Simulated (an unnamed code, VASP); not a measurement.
# Cross-check of Al36P35H36 (AlP(100) slab, H on both faces) between VASP and the unnamed code, part 2 of 2

One calculation is typed for both programs; each brings its own data sets. How far apart do they land? Of the first pair: The structure shown is the start of the unnamed-code relaxation below; VASP solves that cell, so the two are compared at the walk's first step.

VASP 6.6.1 and the unnamed code.

So far: Starting point; the unnamed code: relaxation, PBE; VASP: single point, PBE, start cell, pair 1.

## (4) Differences

Known differences besides the potentials themselves: the cutoff is 420 eV in the unnamed code and 400 eV in VASP (PREC = Accurate, projectors in real space). Total energies have different zeros and are not compared.

Forces on 10 of the 107 atoms, those with the largest forces and the largest differences (eV/Å; atoms numbered as in POSCAR):

```csv
atom,"unnamed code x, y, z","VASP x, y, z"
Al8,"0.072, 0.629, -0.347","0.073, 0.624, -0.350"
Al11,"-0.606, -0.050, 0.062","-0.603, -0.050, 0.057"
Al23,"-0.019, -0.013, -0.335","-0.017, -0.014, -0.333"
Al35,"0.631, -0.019, -0.114","0.626, -0.019, -0.119"
P40,"0.006, -0.351, -0.097","0.006, -0.350, -0.097"
P41,"-0.019, 0.005, 0.012","-0.045, 0.006, 0.029"
P48,"-0.043, 0.006, 0.045","-0.048, 0.003, 0.015"
H76,"0.005, -0.002, -0.004","0.034, -0.002, -0.010"
H82,"-0.235, -0.233, -0.092","-0.228, -0.234, -0.094"
H106,"0.286, -0.133, -0.050","0.290, -0.133, -0.051"
```

The forces differ by 7.5 meV/Å r.m.s., which is 8.5 % of the r.m.s. force of 0.088 eV/Å (both taken over all components). Where the cell holds vacuum, a pressure given here is an average over it and none of the material.

## (5) the unnamed code: relaxation, PBE

This run makes the geometry at which the two programs are then compared.

The structure compared here is the end of the unnamed-code relaxation.

This is the run of step 2 again, met here at its other cell.

## (6) VASP: single point, PBE, relaxed atoms in a fixed cell, pair 2

The same cell, functional, mesh and smearing now go to VASP, with its own data sets.

File INCAR:

```
SYSTEM = Al36P35H36
PREC = Accurate
ENCUT = 400
EDIFF = 1E-06
NELM = 120
ISMEAR = 0
SIGMA = 0.05
LREAL = Auto
ALGO = Normal
GGA = PE
NBANDS = 240
LORBIT = 11
LWAVE = .FALSE.
LCHARG = .FALSE.
ISIF = 2
LASPH = .TRUE.
GGA_COMPAT = .FALSE.
NCORE = 2
```

File POSCAR:

```
Al36P35H36
1.0
   11.5887700000      0.0000000000      0.0000000000
    0.0000000000     11.5887700000      0.0000000000
    0.0000000000      0.0000000000     21.2923000000
Al P H
36 35 36
Direct
    0.2768100000      0.1624300000      0.3452500000
    0.1069700000      0.3317600000      0.4680800000
    0.2706900000      0.1625300000      0.5986300000
    0.0857400000      0.3576600000      0.7239700000
[... 1 atom line left out ...]
    0.1066000000      0.6628700000      0.4665500000
    0.2661600000      0.5000400000      0.5930300000
    0.1237700000      0.7321300000      0.6835000000
[... 1 atom line left out ...]
    0.1062400000      0.9928200000      0.4715100000
    0.2721800000      0.8219100000      0.6030600000
    0.0789700000      0.0264300000      0.7384900000
[... 5 atom lines left out ...]
    0.4380600000      0.6631300000      0.4655800000
[... 1 atom line left out ...]
    0.3998600000      0.6687900000      0.7282800000
[... 1 atom line left out ...]
    0.4361200000      0.9926700000      0.4726000000
    0.6094100000      0.8276800000      0.5978500000
    0.4770600000      0.9958500000      0.7267100000
[... 2 atom lines left out ...]
    0.9442300000      0.1667100000      0.5972600000
[... 2 atom lines left out ...]
    0.7700300000      0.6624200000      0.4656000000
    0.9410500000      0.5028000000      0.5912000000
    0.7522700000      0.6648600000      0.7164900000
[... 1 atom line left out ...]
    0.7749400000      0.9945100000      0.4727100000
    0.9597000000      0.8208600000      0.5996200000
    0.7853900000      0.9971400000      0.7248800000
[... 3 atom lines left out ...]
    0.1072900000      0.1826300000      0.6643700000
[... 2 atom lines left out ...]
    0.2734100000      0.6649400000      0.5286400000
    0.1020600000      0.5226800000      0.6569600000
[... 1 atom line left out ...]
    0.1095800000      0.8310500000      0.4029300000
    0.2695700000      0.9914000000      0.5374400000
[... 3 atom lines left out ...]
    0.4430000000      0.1608500000      0.6603500000
[... 3 atom lines left out ...]
    0.4343300000      0.5065600000      0.6586500000
[... 3 atom lines left out ...]
    0.4476900000      0.8290900000      0.6646800000
[... 3 atom lines left out ...]
    0.7766700000      0.1652600000      0.6602700000
[... 2 atom lines left out ...]
    0.9367500000      0.6657700000      0.5262700000
    0.7720000000      0.4990000000      0.6552100000
[... 2 atom lines left out ...]
    0.9424200000      0.9938400000      0.5363000000
    0.7817400000      0.8315000000      0.6585700000
[... 6 atom lines left out ...]
    0.0461900000      0.7428000000      0.7466500000
    0.9246900000      0.6770800000      0.7622900000
[... 2 atom lines left out ...]
    0.1679800000      0.9220700000      0.7219700000
    0.0741700000      0.0741800000      0.8087400000
[... 6 atom lines left out ...]
    0.4519300000      0.6501500000      0.7967400000
    0.2558500000      0.6869600000      0.7301600000
[... 2 atom lines left out ...]
    0.4180500000      0.0035300000      0.7940900000
    0.6208700000      0.0016600000      0.7282800000
[... 6 atom lines left out ...]
    0.6710600000      0.6601200000      0.7764400000
    0.8747000000      0.6452100000      0.7808300000
[... 2 atom lines left out ...]
    0.9452500000      0.9871400000      0.7151800000
    0.7895300000      0.9969800000      0.7995300000
```

File KPOINTS:

```
Automatic mesh
0
Gamma
1 1 1
0 0 0
```

PAW data sets: Al, P and H (PBE family, release 64).

Launch:

```console
$ mpirun -np 8 vasp_gam
```

Numbers of over 12 decimals in the logs are rounded to 6 here.

The log of the run:

```text
[... set-up lines as in an earlier step ...]
 entering main loop
       N       E                     dE             d eps       ncg     rms          rms(c)
DAV:   1     0.182534957540E+04    0.18253E+04   -0.10690E+05   480   0.888E+02
DAV:   2    -0.224323687178E+03   -0.20497E+04   -0.19343E+04   704   0.185E+02
DAV:   3    -0.479170251783E+03   -0.25485E+03   -0.25154E+03   584   0.684E+01
DAV:   4    -0.491289619919E+03   -0.12119E+02   -0.12077E+02   624   0.166E+01
[...]
DAV:  29    -0.468460881499E+03   -0.12431E-04   -0.16176E-06   464   0.150E-03    0.191E-03
DAV:  30    -0.468460882872E+03   -0.13735E-05   -0.35166E-07   432   0.805E-04    0.244E-03
DAV:  31    -0.468460883030E+03   -0.15832E-06   -0.57430E-08   416   0.385E-04
   1 F= -.46846088E+03 E0= -.46844547E+03  d E =-.308179E-01
```

Hardware: 8 MPI ranks of AMD EPYC 7R43 (Zen 3), shared host.

From OUTCAR (step 6):

```text
  FREE ENERGIE OF THE ION-ELECTRON SYSTEM (eV)
  ---------------------------------------------------
  free  energy   TOTEN  =      -468.4608830305 eV

  energy  without entropy=     -468.4300651739  energy(sigma->0) =     -468.44547410
```

## (7) Differences

The largest component of a force difference here is 29 meV/Å. Where the cell holds vacuum, a pressure given here is an average over it and none of the material.

## (8) the unnamed code: relaxation, PBE

The two programs are compared at the cell with which this relaxation starts, whose forces are those of its first step.

The structure compared here is the start of the unnamed-code relaxation; VASP solves that cell, so the two are compared at the walk's first step.

File input.yaml:

```yaml
crystal:
  lattice:
    - [11.58877, 0.0, 0.0]
    - [0.0, 11.58877, 0.0]
    - [0.0, 0.0, 21.2923]
  atoms:
    - { symbol: Al, position: [0.27711, 0.16609, 0.34303] }
    - { symbol: P, position: [0.26351, 0.33762, 0.28193] }
    - { symbol: Al, position: [0.10935, 0.33606, 0.4675] }
[... 1 atom line left out ...]
    - { symbol: Al, position: [0.27149, 0.167, 0.59655] }
    - { symbol: P, position: [0.27615, 0.33272, 0.53] }
    - { symbol: Al, position: [0.08779, 0.33469, 0.72571] }
[... 1 atom line left out ...]
    - { symbol: Al, position: [0.27542, 0.52218, 0.33629] }
[... 1 atom line left out ...]
    - { symbol: Al, position: [0.11005, 0.6668, 0.46663] }
[... 1 atom line left out ...]
    - { symbol: Al, position: [0.27382, 0.50035, 0.59329] }
    - { symbol: P, position: [0.27559, 0.66766, 0.53027] }
    - { symbol: Al, position: [0.1245, 0.66622, 0.71994] }
[... 1 atom line left out ...]
    - { symbol: Al, position: [0.27708, 0.8119, 0.33696] }
    - { symbol: P, position: [0.29657, 0.99508, 0.28178] }
    - { symbol: Al, position: [0.10787, 0.99706, 0.46896] }
[... 1 atom line left out ...]
    - { symbol: Al, position: [0.27509, 0.83221, 0.59789] }
    - { symbol: P, position: [0.2741, 0.99923, 0.53237] }
    - { symbol: Al, position: [0.13306, 6.0e-05, 0.72525] }
[... 2 atom lines left out ...]
    - { symbol: P, position: [0.59723, 0.33726, 0.28169] }
[... 2 atom lines left out ...]
    - { symbol: Al, position: [0.60854, 0.16947, 0.59555] }
    - { symbol: P, position: [0.60745, 0.33339, 0.52844] }
[... 6 atom lines left out ...]
    - { symbol: P, position: [0.60781, 0.6681, 0.52992] }
    - { symbol: Al, position: [0.41718, 0.66557, 0.72761] }
    - { symbol: P, position: [0.44253, 0.50516, 0.65851] }
[... 1 atom line left out ...]
    - { symbol: P, position: [0.62915, 0.99409, 0.28221] }
    - { symbol: Al, position: [0.43997, 0.99784, 0.46873] }
    - { symbol: P, position: [0.44048, 0.83356, 0.40217] }
[... 2 atom lines left out ...]
    - { symbol: Al, position: [0.46124, 0.99876, 0.72662] }
[... 2 atom lines left out ...]
    - { symbol: P, position: [0.92938, 0.33362, 0.2817] }
    - { symbol: Al, position: [0.77584, 0.33681, 0.46681] }
    - { symbol: P, position: [0.77558, 0.16576, 0.40522] }
[... 1 atom line left out ...]
    - { symbol: P, position: [0.94226, 0.33294, 0.52981] }
    - { symbol: Al, position: [0.79283, 0.3336, 0.71996] }
    - { symbol: P, position: [0.77349, 0.16747, 0.65912] }
[... 1 atom line left out ...]
    - { symbol: P, position: [0.92195, 0.66828, 0.27891] }
[... 3 atom lines left out ...]
    - { symbol: P, position: [0.9426, 0.66812, 0.52834] }
[... 3 atom lines left out ...]
    - { symbol: P, position: [0.96312, 0.999, 0.28161] }
[... 3 atom lines left out ...]
    - { symbol: P, position: [0.9409, 0.99945, 0.53167] }
[... 2 atom lines left out ...]
    - { symbol: H, position: [0.33234, 0.3311, 0.22675] }
    - { symbol: H, position: [0.15638, 0.33175, 0.25024] }
[... 2 atom lines left out ...]
    - { symbol: H, position: [0.14121, 0.66736, 0.27222] }
[... 7 atom lines left out ...]
    - { symbol: H, position: [0.49016, 0.33127, 0.25001] }
    - { symbol: H, position: [0.6662, 0.33075, 0.22653] }
[... 2 atom lines left out ...]
    - { symbol: H, position: [0.65928, 0.67099, 0.22645] }
[... 7 atom lines left out ...]
    - { symbol: H, position: [0.82137, 0.33204, 0.25099] }
[... 3 atom lines left out ...]
    - { symbol: H, position: [0.80632, 0.6677, 0.25778] }
[... 6 atom lines left out ...]
    - { symbol: H, position: [0.76482, 0.99987, 0.79928] }
kpoints:
  mp_grid: { grid: [1, 1, 1] }
hamiltonian:
  xc: pbe
scf:
  occupations: { method: gaussian, width: 0.05 }
output:
  forces: true
  eigenvalues: true
relax:
  f_tol: 0.05
  max_steps: 90
```

Launch:

```console
$ dft run input.yaml --threads 4 --pin off --max-ram 8192MiB --backend cpu --events-out ev --progress --plain --runs-dir out
```

The log of the run:

```text
[...]
Crystal: 107 atoms, lattice volume = 2859.547 Å³
Basis set: ecut = 420 eV, 55887 PW (Γ), exchange–correlation on 160×160×288 points (8 copies of the dense FFT grid, shifted against one another)
Bands: 267, of which v1, the nominal top of the filled ones, is band 160 counted from 1 (159 counted from 0)
Symmetry: 1 space group operations
[...]
k-points: 1
[...]
- { symbol: H, position: [0.167764, 0.281537, 0.228238] }
    - { symbol: H, position: [0.939774, 0.333695, 0.736879] }
    - { symbol: H, position: [0.115130, 0.337857, 0.800602] }
    - { symbol: H, position: [0.115701, 0.701116, 0.271681] }
    - { symbol: H, position: [0.428606, 0.678404, 0.116238] }
    - { symbol: H, position: [0.053710, 0.666022, 0.784048] }
    - { symbol: H, position: [0.878114, 0.671381, 0.782180] }
[...]
- { symbol: H, position: [0.895511, 0.000348992, 0.223284] }
    - { symbol: H, position: [0.072270, 0.994019, 0.251387] }
    - { symbol: H, position: [0.946425, 0.997380, 0.715753] }
    - { symbol: H, position: [0.770216, 0.994556, 0.797149] }
```

Elapsed: 6.9 min, on 4 threads of Intel Xeon Platinum 8488C (Sapphire Rapids), shared host; peak memory 2.7 GiB.

## (9) VASP: single point, PBE, start cell, pair 3

The same cell, functional, mesh and smearing now go to VASP, with its own data sets.

INCAR is that of step 6.

File POSCAR:

```
Al36P35H36
1.0
   11.5887700000      0.0000000000      0.0000000000
    0.0000000000     11.5887700000      0.0000000000
    0.0000000000      0.0000000000     21.2923000000
Al P H
36 35 36
Direct
    0.2771131017      0.1660918286      0.3430301095
    0.1093472387      0.3360580976      0.4675023365
    0.2714869654      0.1669978781      0.5965489872
[... 1 atom line left out ...]
    0.2754218092      0.5221779361      0.3362905839
    0.1100461913      0.6668007045      0.4666287813
    0.2738168071      0.5003464561      0.5932895930
[... 1 atom line left out ...]
    0.2770785856      0.8118980703      0.3369621882
[... 1 atom line left out ...]
    0.2750939056      0.8322108386      0.5978921958
[... 1 atom line left out ...]
    0.6103581312      0.1657121506      0.3430582887
    0.4406507334      0.3361530171      0.4657787087
    0.6085374030      0.1694657845      0.5955486256
[... 1 atom line left out ...]
    0.6044817526      0.5211424508      0.3363798181
    0.4414877506      0.6662311876      0.4663000240
    0.6079419990      0.4993109709      0.5918994190
[... 1 atom line left out ...]
    0.6043523169      0.8134599272      0.3380987493
    0.4399690390      0.9978366988      0.4687281318
    0.6047578820      0.8323661614      0.5976620656
[... 2 atom lines left out ...]
    0.7758372977      0.3368088244      0.4668119461
[... 2 atom lines left out ...]
    0.9423260622      0.5036686378      0.3436406588
    0.7744480217      0.6666540107      0.4667321050
[... 6 atom lines left out ...]
    0.2635137292      0.3376199545      0.2819282088
    0.1109090956      0.1657898120      0.4048599729
    0.2761466489      0.3327186578      0.5299991077
[... 1 atom line left out ...]
    0.2630822771      0.6676377217      0.2606904844
    0.1117374838      0.5005708112      0.4015301306
    0.2755857610      0.6676636088      0.5302715066
[... 2 atom lines left out ...]
    0.1130318403      0.8335310822      0.4019997840
[... 2 atom lines left out ...]
    0.5972333561      0.3372575347      0.2816886856
    0.4436018663      0.1655999731      0.4041179206
    0.6074501435      0.3333917232      0.5284398585
[... 1 atom line left out ...]
    0.5594726619      0.6687422393      0.2659177261
    0.6078125634      0.6681036900      0.5299192666
    0.4425318649      0.5051614623      0.6585103535
[... 1 atom line left out ...]
    0.4404781526      0.8335569694      0.4021688592
[... 3 atom lines left out ...]
    0.7755784264      0.1657639249      0.4052216059
[... 3 atom lines left out ...]
    0.7705563231      0.5017702483      0.4004405348
[... 3 atom lines left out ...]
    0.7710913238      0.8335310822      0.4020984112
[... 2 atom lines left out ...]
    0.3323389799      0.3310963976      0.2267486368
    0.1563841547      0.3317522049      0.2502406973
[... 2 atom lines left out ...]
    0.1412056672      0.6673615923      0.2722204741
[... 7 atom lines left out ...]
    0.4901641848      0.3312689785      0.2500105672
    0.6661966714      0.3307512359      0.2265278998
[... 2 atom lines left out ...]
    0.6592761786      0.6709857906      0.2264480587
[... 7 atom lines left out ...]
    0.8213727600      0.3320369634      0.2509921427
[... 3 atom lines left out ...]
    0.8063237082      0.6676981250      0.2577786336
[... 6 atom lines left out ...]
    0.7648180092      0.9998731531      0.7992795518
```

KPOINTS is that of step 6.

Launch:

```console
$ mpirun -np 8 vasp_gam
```

The log of the run:

```text
[... set-up lines as in an earlier step ...]
 entering main loop
       N       E                     dE             d eps       ncg     rms          rms(c)
DAV:   1     0.182689672019E+04    0.18269E+04   -0.10693E+05   480   0.888E+02
DAV:   2    -0.221818312274E+03   -0.20487E+04   -0.19322E+04   712   0.185E+02
DAV:   3    -0.477189975718E+03   -0.25537E+03   -0.25204E+03   584   0.686E+01
DAV:   4    -0.489329886527E+03   -0.12140E+02   -0.12096E+02   616   0.166E+01
[...]
DAV:  27    -0.466265689252E+03   -0.21695E-05   -0.20778E-07   416   0.477E-04    0.399E-04
DAV:  28    -0.466265690706E+03   -0.14541E-05   -0.13920E-07   432   0.348E-04    0.312E-04
DAV:  29    -0.466265690971E+03   -0.26490E-06   -0.44696E-08   416   0.234E-04
   1 F= -.46626569E+03 E0= -.46625155E+03  d E =-.282886E-01
```

Parts of OUTCAR (step 9):

```text
  FREE ENERGIE OF THE ION-ELECTRON SYSTEM (eV)
  ---------------------------------------------------
  free  energy   TOTEN  =      -466.2656909713 eV

  energy  without entropy=     -466.2374023246  energy(sigma->0) =     -466.25154665
```

## (10) Differences

Forces on 10 of the 107 atoms, those with the largest forces and the largest differences (eV/Å; atoms numbered as in POSCAR):

| atom | unnamed code x, y, z | VASP x, y, z |
| --- | --- | --- |
| Al5 | 0.840, -0.043, -0.095 | 0.832, -0.036, -0.097 |
| Al14 | 0.025, 0.632, 0.201 | 0.024, 0.626, 0.205 |
| Al17 | -0.753, -0.043, -0.019 | -0.747, -0.037, -0.021 |
| Al18 | 0.048, -0.552, 0.103 | 0.048, -0.544, 0.109 |
| Al22 | -0.006, 0.040, 0.353 | -0.007, 0.040, 0.352 |
| P37 | -0.001, -0.081, 0.176 | -0.007, -0.088, 0.149 |
| P41 | -0.026, 0.123, -0.018 | -0.051, 0.127, -0.002 |
| P42 | 0.390, 0.007, 0.220 | 0.388, 0.007, 0.219 |
| P65 | -0.364, -0.002, 0.204 | -0.364, -0.002, 0.204 |
| H76 | -0.025, 0.040, 0.013 | 0.005, 0.039, 0.008 |

The forces differ by 7.5 meV/Å r.m.s., which is 7.4 % of the r.m.s. force of 0.101 eV/Å (both taken over all components). Where the cell holds vacuum, a pressure given here is an average over it and none of the material.

## (11) What came out

| Quantity | Value |
| --- | --- |
| r.m.s. force difference (single point, PBE, start cell, pair 1) | 7.5 meV/Å |
| r.m.s. force difference (single point, PBE, relaxed atoms in a fixed cell, pair 2) | 7.9 meV/Å |
| r.m.s. force difference (single point, PBE, start cell, pair 3) | 7.5 meV/Å |

The r.m.s. force difference is 7.9 meV/Å (single point, PBE, relaxed atoms in a fixed cell, pair 2), within the 12 meV/Å picked in this series as the mark of a large difference. 1 further pair of this series is not shown here. How closely two codes agree says nothing of how well the functional describes the real material.

[Lines on the potential files, build, host, timing and source positions are cut from VASP's logs without a mark.]

[Logs are printed without paths, hosts, clocks, repeated set-up lines and the standing remarks that a program may print on its own settings, such as how far it seeks lower states.]

[Hosts, paths, dates, database ids (printed as entryN), source tags and the programs' standing remarks are cut or masked in the printed files.]

[VASP runs that did not converge can be left out without a line of their own.]
